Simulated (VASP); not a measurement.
C (diamond) is relaxed at rising pressure, each step from the one before. Symmetry mostly holds the structure type, and other phases were not tried. The mesh follows the cell, and a change of mesh leaves a small step in the series.

Data:

```
C
1.0
    0.00000     1.77732     1.77732
    1.77732     0.00000     1.77732
    1.77732     1.77732     0.00000
C
2
Cartesian
  0.00000   0.00000   0.00000
  0.88866   0.88866   0.88866
```

The numbers are results of PBEsol GGA, VASP's PBE PAW potentials (set 64) (plane waves; VASP), not measurements. Settings: 620 eV cut-off, 13×13×13 Γ-centred mesh, Gaussian smearing of 0.050 eV, potentials C.

```csv
P (GPa),V (Å³/atom),H − H(0) (eV/atom),space group,k-mesh
0,5.61,0.000,Fd-3m,13×13×13
5,(withheld),(withheld),Fd-3m,13×13×13
10,5.50,0.347,Fd-3m,13×13×13
20,5.39,0.687,Fd-3m,13×13×13
30,(withheld),(withheld),Fd-3m,13×13×13
45,5.16,1.511,Fd-3m,13×13×13
```

Problem. Fill in the missing entries.

Solution. 
- 30, V (Å³/atom): 5.29
- 30, H − H(0) (eV/atom): 1.021
- 5, V (Å³/atom): 5.55
- 5, H − H(0) (eV/atom): 0.175

Pressures at which the relaxation failed are left out.

The compound is C in the diamond structure.
